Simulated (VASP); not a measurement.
A convergence study with VASP on TiCo (CsCl type): a few settings are varied, all else stays as given below, so the limit is that of these other settings. The cell's lengths are 1 % over those of the tabulated start and one atom is moved, so it is off equilibrium.

```
CoTi
1.0
    3.01990     0.00000     0.00000
    0.00000     3.01990     0.00000
    0.00000     0.00000     3.01990
Ti Co
1 1
Direct
  0.00000   0.00000   0.00000
  0.52007   0.50000   0.50000
```

Calculation: PBE GGA, VASP's PBE PAW potentials (set 64) (plane waves; VASP). The last row used: LREAL = Auto, 600 eV cut-off, 10×10×10 Γ-centred mesh, first-order Methfessel-Paxton smearing of 0.10 eV, potentials Ti_sv Co.

```csv
setting,E (eV/atom),pressure (GPa),largest force (eV/Å),plane waves
"ENCUT = 300, LREAL = .FALSE., PREC = Normal",-7.7922,-8.14,0.217,341
"ENCUT = 400, LREAL = .FALSE., PREC = Normal",-7.7942,-8.72,0.219,516
"ENCUT = 500, LREAL = .FALSE., PREC = Normal",-7.7980,-8.08,0.217,739
"ENCUT = 600, LREAL = .FALSE., PREC = Normal",-7.7979,-8.09,0.218,938
"ENCUT = 500, LREAL = .FALSE., PREC = Accurate",-7.7980,-8.08,0.217,739
"ENCUT = 600, LREAL = .FALSE., PREC = Accurate",-7.7979,-8.10,0.218,938
"ENCUT = 300, LREAL = Auto, PREC = Normal",-7.7922,-8.10,0.219,341
"ENCUT = 400, LREAL = Auto, PREC = Normal",-7.7934,-8.96,0.218,516
"ENCUT = 500, LREAL = Auto, PREC = Normal",-7.7991,-8.16,0.213,739
"ENCUT = 600, LREAL = Auto, PREC = Normal",-7.7986,-8.31,0.214,938
"ENCUT = 300, LREAL = Auto, PREC = Accurate",___,___,0.218,341
"ENCUT = 400, LREAL = Auto, PREC = Accurate",-7.7940,-8.70,0.219,516
"ENCUT = 500, LREAL = Auto, PREC = Accurate",-7.7981,-7.97,0.218,739
"ENCUT = 600, LREAL = Auto, PREC = Accurate",-7.7981,-8.09,___,938
```

Task: Complete the blanks.

Result: 
- ENCUT = 600, LREAL = Auto, PREC = Accurate, largest force (eV/Å): 0.216
- ENCUT = 300, LREAL = Auto, PREC = Accurate, E (eV/atom): -7.7920
- ENCUT = 300, LREAL = Auto, PREC = Accurate, pressure (GPa): -8.13

Left out are rungs that failed or repeat a setting and relaxations that didn't move; long series are thinned to 24 rows.

The compound is TiCo in the CsCl type structure. The cell was not relaxed at this level, it is distorted from the ideal structure. The run is not spin-polarised, so no magnetic state was tried. The electron count is odd and the run is not spin-polarised, which forces a metal.
